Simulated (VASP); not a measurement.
# From one sheet to two: 1T-HfS2 monolayer, part 6 of 8

What are the lattice, gap and band positions of 1T-HfS2 monolayer, and what does a second sheet change?

VASP 6.6.1, plane waves and PAW; the level of theory is named at each step.

So far, gap on the k-mesh (eV): step 2 (relaxing the monolayer) 1.18; step 3 (a second relaxation) 1.18; step 8 (a rigid stacking) 1.11; step 13 (relaxing the bilayer) 1.11; step 15 (series over the interlayer distance, gap between the sheets 2.474) 1.12.

## Step 17: Series over the interlayer distance, gap between the sheets 2.874

Level of this step: PBE with D3(BJ); plane waves and PAW (Hf, S) (VASP).

The input, INCAR:

```
SYSTEM = HfS2
PREC = Normal
ENCUT = 350
EDIFF = 1E-06
NELM = 120
ISMEAR = 0
SIGMA = 0.03
LREAL = .FALSE.
ALGO = Fast
GGA = PE
IVDW = 12
NBANDS = 22
LASPH = .TRUE.
LORBIT = 11
LWAVE = .FALSE.
LCHARG = .FALSE.
KPAR = 4
IDIPOL = 3
LDIPOL = .TRUE.
DIPOL = 0.5 0.5 0.5
```

The input, POSCAR:

```
HfS2
1.0
    3.6019805965      0.0000000000      0.0000000000
   -1.8009902983      3.1194067006      0.0000000000
    0.0000000000      0.0000000000     25.9192979592
Hf S
2 4
Direct
    0.0000000000      0.0000000000      0.3885334983
    0.0000000000      0.0000000000      0.6114665017
    0.3333333300      0.6666666700      0.3324360357
    0.6666666700      0.3333333300      0.4445608559
    0.3333333300      0.6666666700      0.5554391441
    0.6666666700      0.3333333300      0.6675639643
```

The input, KPOINTS:

```
Automatic mesh
0
Gamma
12 12 1
0 0 0
```

PAW data sets: Hf and S (PBE family, release 64).

On the command line:

```sh
$ mpirun -np 4 vasp_std
```

The program printed:

```text
[... set-up lines as in an earlier step ...]
 entering main loop
       N       E                     dE             d eps       ncg     rms          rms(c)
[... 2 cycles as in an earlier step ...]
DAV:   3    -0.487690587889E+02   -0.24731E+02   -0.24441E+02  1058   0.739E+01
[... 2 cycles as in an earlier step ...]
RMM:   6    -0.460528243311E+02    0.34706E+01   -0.75599E+00   887   0.108E+01    0.126E+01
[... 2 cycles as in an earlier step ...]
RMM:   9    -0.458470146418E+02   -0.62887E-02   -0.13037E-01   995   0.204E+00    0.130E+00
[... 1 cycle as in an earlier step ...]
RMM:  11    -0.458478391487E+02   -0.38072E-05   -0.57486E-03  1208   0.367E-01    0.338E-01
RMM:  12    -0.458467854432E+02    0.10537E-02   -0.18415E-03   999   0.182E-01    0.161E-01
[... 1 cycle as in an earlier step ...]
RMM:  14    -0.458467284204E+02    0.66522E-04   -0.34275E-04   981   0.988E-02    0.683E-02
[... 4 cycles as in an earlier step ...]
RMM:  19    -0.458470715382E+02   -0.73792E-05   -0.16911E-05   940   0.193E-02    0.860E-03
[... 1 cycle as in an earlier step ...]
RMM:  21    -0.458471104281E+02   -0.11483E-04   -0.19418E-06   650   0.611E-03    0.250E-03
RMM:  22    -0.458471201747E+02   -0.97466E-05   -0.11259E-06   602   0.411E-03    0.356E-03
RMM:  23    -0.458471262215E+02   -0.60468E-05   -0.37208E-07   506   0.259E-03    0.361E-03
RMM:  24    -0.458471313609E+02   -0.51394E-05   -0.88581E-07   550   0.345E-03    0.159E-03
RMM:  25    -0.458471331789E+02   -0.18180E-05   -0.28807E-07   424   0.242E-03    0.197E-03
RMM:  26    -0.458471342463E+02   -0.10674E-05   -0.63836E-08   267   0.144E-03    0.129E-03
[... 1 cycle as in an earlier step ...]
   1 F= -.47549199E+02 E0= -.47549199E+02  d E =-.746574E-11
```

Elapsed: 37 s, on 4 MPI ranks of AMD EPYC 7R43, shared host; peak memory 0.78 GiB.

OUTCAR, selected parts (step 17):

```text
 Edisp (eV)   -1.70206

  Total      -0.18285    -0.18285    -0.04100     0.00000    -0.00000     0.00000
  in kB      -1.00591    -1.00591    -0.22556     0.00000    -0.00000     0.00000
  external pressure =       -0.75 kB  Pullay stress =        0.00 kB

 POSITION                                       TOTAL-FORCE (eV/Angst)
 -----------------------------------------------------------------------------------
      0.00000      0.00000     10.07052         0.000000     -0.000000      0.009405
      0.00000      0.00000     15.84878         0.000000      0.000000     -0.009405
     -0.00000      2.07960      8.61651        -0.000000      0.000000     -0.006854
      1.80099      1.03980     11.52271         0.000000     -0.000000     -0.003715
     -0.00000      2.07960     14.39659        -0.000000      0.000000      0.003715
      1.80099      1.03980     17.30279         0.000000     -0.000000      0.006854
 -----------------------------------------------------------------------------------
    total drift:                                0.000000     -0.000000     -0.000000

[... 4 parts as in an earlier step ...]

[... 1 further part left out ...]
[key lines of the parts left out:]
E-fermi :  -1.7522
```

Energy at zero smearing: -47.54920 eV.

## Step 18: Series over the interlayer distance, gap between the sheets 3.074

INCAR is that of step 17.

The input, POSCAR:

```
HfS2
1.0
    3.6019805965      0.0000000000      0.0000000000
   -1.8009902983      3.1194067006      0.0000000000
    0.0000000000      0.0000000000     25.9192979592
Hf S
2 4
Direct
    0.0000000000      0.0000000000      0.3846753691
    0.0000000000      0.0000000000      0.6153246309
    0.3333333300      0.6666666700      0.3285779065
    0.6666666700      0.3333333300      0.4407027267
    0.3333333300      0.6666666700      0.5592972733
    0.6666666700      0.3333333300      0.6714220935
```

KPOINTS is that of step 17.

On the command line:

```sh
$ mpirun -np 4 vasp_std
```

The program printed:

```text
[... set-up lines as in an earlier step ...]
 entering main loop
       N       E                     dE             d eps       ncg     rms          rms(c)
DAV:   1     0.185769463052E+03    0.18577E+03   -0.93146E+03   836   0.811E+02
DAV:   2    -0.242752369117E+02   -0.21004E+03   -0.20216E+03  1278   0.187E+02
DAV:   3    -0.488132251726E+02   -0.24538E+02   -0.24229E+02  1058   0.736E+01
DAV:   4    -0.495347554312E+02   -0.72153E+00   -0.71850E+00  1074   0.150E+01
[...]
RMM:  25    -0.458759035792E+02   -0.40749E-05   -0.83554E-07   517   0.364E-03    0.617E-03
RMM:  26    -0.458759066485E+02   -0.30693E-05   -0.29962E-07   514   0.255E-03    0.189E-03
RMM:  27    -0.458759076022E+02   -0.95363E-06   -0.11879E-07   348   0.157E-03
   1 F= -.47540791E+02 E0= -.47540791E+02  d E =-.341756E-15
```

It took 39 s on 4 MPI ranks; peak memory 0.76 GiB; 2.5 min of CPU time.

From OUTCAR (step 18):

```text
 Edisp (eV)   -1.66488

  Total      -0.15166    -0.15166    -0.31743     0.00000    -0.00000     0.00000
  in kB      -0.83436    -0.83436    -1.74630     0.00000    -0.00000     0.00000
  external pressure =       -1.14 kB  Pullay stress =        0.00 kB

 POSITION                                       TOTAL-FORCE (eV/Angst)
 -----------------------------------------------------------------------------------
      0.00000      0.00000      9.97052        -0.000000      0.000000      0.026741
      0.00000      0.00000     15.94878        -0.000000      0.000000     -0.026741
     -0.00000      2.07960      8.51651         0.000000      0.000000     -0.009270
      1.80099      1.03980     11.42271        -0.000000     -0.000000      0.059406
     -0.00000      2.07960     14.49659        -0.000000      0.000000     -0.059406
      1.80099      1.03980     17.40279        -0.000000     -0.000000      0.009270
 -----------------------------------------------------------------------------------
    total drift:                                0.000000      0.000000     -0.000000

  FREE ENERGIE OF THE ION-ELECTRON SYSTEM (eV)
  ---------------------------------------------------
  free  energy   TOTEN  =       -47.5407909017 eV

  energy  without entropy=      -47.5407909017  energy(sigma->0) =      -47.54079090

[... 2 parts as in an earlier step ...]

[... 1 further part left out ...]
[key lines of the parts left out:]
E-fermi :  -1.7263
```

Energy at zero smearing: -47.54079 eV.

## Step 19: Series over the interlayer distance, gap between the sheets 3.374

INCAR is that of step 18.

The input, POSCAR:

```
HfS2
1.0
    3.6019805965      0.0000000000      0.0000000000
   -1.8009902983      3.1194067006      0.0000000000
    0.0000000000      0.0000000000     25.9192979592
Hf S
2 4
Direct
    0.0000000000      0.0000000000      0.3788881753
    0.0000000000      0.0000000000      0.6211118247
    0.3333333300      0.6666666700      0.3227907127
    0.6666666700      0.3333333300      0.4349155329
    0.3333333300      0.6666666700      0.5650844671
    0.6666666700      0.3333333300      0.6772092873
```

KPOINTS is that of step 18.

On the command line:

```sh
$ mpirun -np 4 vasp_std
```

The program printed:

```text
[... set-up lines as in an earlier step ...]
 entering main loop
       N       E                     dE             d eps       ncg     rms          rms(c)
DAV:   1     0.184290406781E+03    0.18429E+03   -0.93143E+03   836   0.811E+02
DAV:   2    -0.246700726241E+02   -0.20896E+03   -0.20196E+03  1288   0.187E+02
DAV:   3    -0.488628111262E+02   -0.24193E+02   -0.23937E+02  1056   0.732E+01
DAV:   4    -0.495676970901E+02   -0.70489E+00   -0.70213E+00  1082   0.149E+01
[...]
RMM:  26    -0.458952612145E+02   -0.35731E-05   -0.17176E-06   595   0.503E-03    0.310E-03
RMM:  27    -0.458952623031E+02   -0.10886E-05   -0.24488E-07   467   0.250E-03    0.162E-03
RMM:  28    -0.458952629843E+02   -0.68118E-06   -0.52298E-08   257   0.147E-03
   1 F= -.47509839E+02 E0= -.47509839E+02  d E =-.936374E-16
```

It took 40 s on 4 MPI ranks; peak memory 0.76 GiB.

Parts of OUTCAR (step 19):

```text
 Edisp (eV)   -1.61458

  Total      -0.10428    -0.10428    -0.49863     0.00000     0.00000     0.00000
  in kB      -0.57369    -0.57369    -2.74318     0.00000     0.00000     0.00000
  external pressure =       -1.30 kB  Pullay stress =        0.00 kB

 POSITION                                       TOTAL-FORCE (eV/Angst)
 -----------------------------------------------------------------------------------
      0.00000      0.00000      9.82052         0.000000     -0.000000      0.032363
      0.00000      0.00000     16.09878        -0.000000      0.000000     -0.032363
     -0.00000      2.07960      8.36651         0.000000      0.000000     -0.010859
      1.80099      1.03980     11.27271        -0.000000      0.000000      0.097536
     -0.00000      2.07960     14.64659         0.000000     -0.000000     -0.097536
      1.80099      1.03980     17.55279        -0.000000      0.000000      0.010859
 -----------------------------------------------------------------------------------
    total drift:                               -0.000000      0.000000     -0.000000

  FREE ENERGIE OF THE ION-ELECTRON SYSTEM (eV)
  ---------------------------------------------------
  free  energy   TOTEN  =       -47.5098387594 eV

  energy  without entropy=      -47.5098387594  energy(sigma->0) =      -47.50983876

[... 2 parts as in an earlier step ...]

[... 1 further part left out ...]
[key lines of the parts left out:]
E-fermi :  -1.7288
```

Energy at zero smearing: -47.50984 eV.

## Step 20: Series over the interlayer distance, gap between the sheets 3.874

INCAR is that of step 19.

The input, POSCAR:

```
HfS2
1.0
    3.6019805965      0.0000000000      0.0000000000
   -1.8009902983      3.1194067006      0.0000000000
    0.0000000000      0.0000000000     25.9192979592
Hf S
2 4
Direct
    0.0000000000      0.0000000000      0.3692428524
    0.0000000000      0.0000000000      0.6307571476
    0.3333333300      0.6666666700      0.3131453898
    0.6666666700      0.3333333300      0.4252702100
    0.3333333300      0.6666666700      0.5747297900
    0.6666666700      0.3333333300      0.6868546102
```

KPOINTS is that of step 19.

On the command line:

```sh
$ mpirun -np 4 vasp_std
```

The program printed:

```text
[... set-up lines as in an earlier step ...]
 entering main loop
       N       E                     dE             d eps       ncg     rms          rms(c)
DAV:   1     0.183342720972E+03    0.18334E+03   -0.93093E+03   836   0.811E+02
DAV:   2    -0.248698653860E+02   -0.20821E+03   -0.20134E+03  1286   0.186E+02
DAV:   3    -0.489131311307E+02   -0.24043E+02   -0.23809E+02  1064   0.729E+01
DAV:   4    -0.495900171158E+02   -0.67689E+00   -0.67492E+00  1068   0.147E+01
[...]
RMM:  24    -0.459029680429E+02   -0.58086E-05   -0.87131E-07   581   0.327E-03    0.197E-03
RMM:  25    -0.459029694088E+02   -0.13659E-05   -0.13018E-07   370   0.167E-03    0.154E-03
RMM:  26    -0.459029699012E+02   -0.49243E-06   -0.15639E-07   375   0.173E-03
   1 F= -.47450116E+02 E0= -.47450116E+02  d E =-.956576E-14
```

Wall time 30 s (4 MPI ranks); peak memory 0.77 GiB.

From OUTCAR (step 20):

```text
 Edisp (eV)   -1.54715

  Total      -0.03879    -0.03879    -0.48624     0.00000     0.00000     0.00000
  in kB      -0.21338    -0.21338    -2.67499     0.00000     0.00000     0.00000
  external pressure =       -1.03 kB  Pullay stress =        0.00 kB

 POSITION                                       TOTAL-FORCE (eV/Angst)
 -----------------------------------------------------------------------------------
      0.00000      0.00000      9.57052        -0.000000     -0.000000      0.023162
      0.00000      0.00000     16.34878        -0.000000      0.000000     -0.023162
     -0.00000      2.07960      8.11651         0.000000      0.000000     -0.012393
      1.80099      1.03980     11.02271         0.000000      0.000000      0.100487
     -0.00000      2.07960     14.89659        -0.000000      0.000000     -0.100487
      1.80099      1.03980     17.80279        -0.000000     -0.000000      0.012393
 -----------------------------------------------------------------------------------
    total drift:                               -0.000000      0.000000     -0.000000

  FREE ENERGIE OF THE ION-ELECTRON SYSTEM (eV)
  ---------------------------------------------------
  free  energy   TOTEN  =       -47.4501159557 eV

  energy  without entropy=      -47.4501159557  energy(sigma->0) =      -47.45011596

[... 2 parts as in an earlier step ...]

[... 1 further part left out ...]
[key lines of the parts left out:]
E-fermi :  -1.7473
```

Energy at zero smearing: -47.45012 eV.

## Step 21: Series over the interlayer distance, gap between the sheets 4.474

INCAR is that of step 20.

The input, POSCAR:

```
HfS2
1.0
    3.6019805965      0.0000000000      0.0000000000
   -1.8009902983      3.1194067006      0.0000000000
    0.0000000000      0.0000000000     25.9192979592
Hf S
2 4
Direct
    0.0000000000      0.0000000000      0.3576684648
    0.0000000000      0.0000000000      0.6423315352
    0.3333333300      0.6666666700      0.3015710022
    0.6666666700      0.3333333300      0.4136958224
    0.3333333300      0.6666666700      0.5863041776
    0.6666666700      0.3333333300      0.6984289978
```

KPOINTS is that of step 20.

On the command line:

```sh
$ mpirun -np 4 vasp_std
```

The program printed:

```text
[... set-up lines as in an earlier step ...]
 entering main loop
       N       E                     dE             d eps       ncg     rms          rms(c)
DAV:   1     0.183828285633E+03    0.18383E+03   -0.92975E+03   836   0.810E+02
DAV:   2    -0.243175942920E+02   -0.20815E+03   -0.20076E+03  1286   0.185E+02
DAV:   3    -0.488586740221E+02   -0.24541E+02   -0.24298E+02  1054   0.736E+01
DAV:   4    -0.495971469056E+02   -0.73847E+00   -0.73540E+00  1090   0.151E+01
[...]
RMM:  24    -0.459016218533E+02   -0.56414E-05   -0.24738E-06   639   0.637E-03    0.227E-03
RMM:  25    -0.459016244837E+02   -0.26304E-05   -0.28169E-06   623   0.633E-03    0.654E-03
RMM:  26    -0.459016247710E+02   -0.28731E-06   -0.28280E-07   468   0.288E-03
   1 F= -.47393521E+02 E0= -.47393521E+02  d E =-.379023E-14
```

Elapsed: 37 s, on 4 MPI ranks; peak memory 0.75 GiB.

OUTCAR, selected parts (step 21):

```text
 Edisp (eV)   -1.49190

  Total       0.02032     0.02032    -0.35532    -0.00000     0.00000    -0.00000
  in kB       0.11181     0.11181    -1.95477    -0.00000     0.00000    -0.00000
  external pressure =       -0.58 kB  Pullay stress =        0.00 kB

 POSITION                                       TOTAL-FORCE (eV/Angst)
 -----------------------------------------------------------------------------------
      0.00000      0.00000      9.27052         0.000000     -0.000000      0.009719
      0.00000      0.00000     16.64878         0.000000     -0.000000     -0.009719
     -0.00000      2.07960      7.81651        -0.000000      0.000000     -0.014253
      1.80099      1.03980     10.72271        -0.000000     -0.000000      0.080766
     -0.00000      2.07960     15.19659        -0.000000      0.000000     -0.080766
      1.80099      1.03980     18.10279         0.000000     -0.000000      0.014253
 -----------------------------------------------------------------------------------
    total drift:                                0.000000      0.000000     -0.000000

  FREE ENERGIE OF THE ION-ELECTRON SYSTEM (eV)
  ---------------------------------------------------
  free  energy   TOTEN  =       -47.3935209997 eV

  energy  without entropy=      -47.3935209997  energy(sigma->0) =      -47.39352100

[... 2 parts as in an earlier step ...]

[... 1 further part left out ...]
[key lines of the parts left out:]
E-fermi :  -1.7459
```

Energy at zero smearing: -47.39352 eV.

## Step 22: Series over the interlayer distance, gap between the sheets 5.374

INCAR is that of step 21.

The input, POSCAR:

```
HfS2
1.0
    3.6019805965      0.0000000000      0.0000000000
   -1.8009902983      3.1194067006      0.0000000000
    0.0000000000      0.0000000000     25.9192979592
Hf S
2 4
Direct
    0.0000000000      0.0000000000      0.3403068834
    0.0000000000      0.0000000000      0.6596931166
    0.3333333300      0.6666666700      0.2842094208
    0.6666666700      0.3333333300      0.3963342410
    0.3333333300      0.6666666700      0.6036657590
    0.6666666700      0.3333333300      0.7157905792
```

KPOINTS is that of step 21.

On the command line:

```sh
$ mpirun -np 4 vasp_std
```

The program printed:

```text
[... set-up lines as in an earlier step ...]
 entering main loop
       N       E                     dE             d eps       ncg     rms          rms(c)
DAV:   1     0.184253511576E+03    0.18425E+03   -0.92777E+03   836   0.810E+02
DAV:   2    -0.242394752800E+02   -0.20849E+03   -0.19957E+03  1260   0.185E+02
DAV:   3    -0.488697826849E+02   -0.24630E+02   -0.24371E+02  1054   0.735E+01
DAV:   4    -0.496003679766E+02   -0.73059E+00   -0.72752E+00  1116   0.149E+01
[...]
RMM:  23    -0.458981156515E+02   -0.39043E-05   -0.34784E-07   430   0.221E-03    0.173E-03
RMM:  24    -0.458981173469E+02   -0.16954E-05   -0.11262E-06   534   0.408E-03    0.395E-03
RMM:  25    -0.458981175438E+02   -0.19684E-06   -0.14637E-07   409   0.200E-03
   1 F= -.47343542E+02 E0= -.47343542E+02  d E =-.828310E-14
```

The job ended after 26 s (4 MPI ranks; peak memory 0.78 GiB; 99 s of CPU time).

From OUTCAR (step 22):

```text
 Edisp (eV)   -1.44542

  Total       0.05595     0.05595    -0.17251    -0.00000    -0.00000     0.00000
  in kB       0.30779     0.30779    -0.94906    -0.00000    -0.00000     0.00000
  external pressure =       -0.11 kB  Pullay stress =        0.00 kB

 POSITION                                       TOTAL-FORCE (eV/Angst)
 -----------------------------------------------------------------------------------
      0.00000      0.00000      8.82052        -0.000000     -0.000000     -0.003209
      0.00000      0.00000     17.09878        -0.000000     -0.000000      0.003209
     -0.00000      2.07960      7.36651         0.000000      0.000000     -0.015733
      1.80099      1.03980     10.27271         0.000000     -0.000000      0.056649
     -0.00000      2.07960     15.64659        -0.000000      0.000000     -0.056649
      1.80099      1.03980     18.55279        -0.000000     -0.000000      0.015733
 -----------------------------------------------------------------------------------
    total drift:                                0.000000      0.000000     -0.000000

  FREE ENERGIE OF THE ION-ELECTRON SYSTEM (eV)
  ---------------------------------------------------
  free  energy   TOTEN  =       -47.3435417177 eV

  energy  without entropy=      -47.3435417177  energy(sigma->0) =      -47.34354172

[... 2 parts as in an earlier step ...]

[... 1 further part left out ...]
[key lines of the parts left out:]
E-fermi :  -1.7478
```

Energy at zero smearing: -47.34354 eV.

[end of part 6 of 8]

[Lines on the potential files, build, host, timing and source positions are cut from VASP's logs without a mark.]

[Logs are printed without paths, hosts, clocks, repeated set-up lines and the standing remarks that a program may print on its own settings, such as how far it seeks lower states.]

[Hosts, paths, dates, database ids (printed as entryN), source tags and the programs' standing remarks are cut or masked in the printed files.]

[Runs that stopped without an error message from VASP are left out.]

[In band tables of VASP the shares of atoms and orbitals are scaled to a sum of 1 inside the atoms' spheres.]
